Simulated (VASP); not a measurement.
These are PBEsol GGA, VASP's PBE PAW potentials (set 64) (plane waves; VASP) values and carry that method's errors. Each cell was relaxed at this level.

**Question.** Which of these has an unstable (imaginary) mode at Γ?
A) Sn3Sb, Pm-3m (221)
B) Be3ZnO4, I-42m (121)
C) CsSnI3, Pm-3m (221)
D) Os, P6_3/mmc (194)

**Answer.** A, Sn3Sb, Pm-3m (221). Its optical Γ-point modes are 71i (×3), 31i (×3), 61 (×3) cm⁻¹.
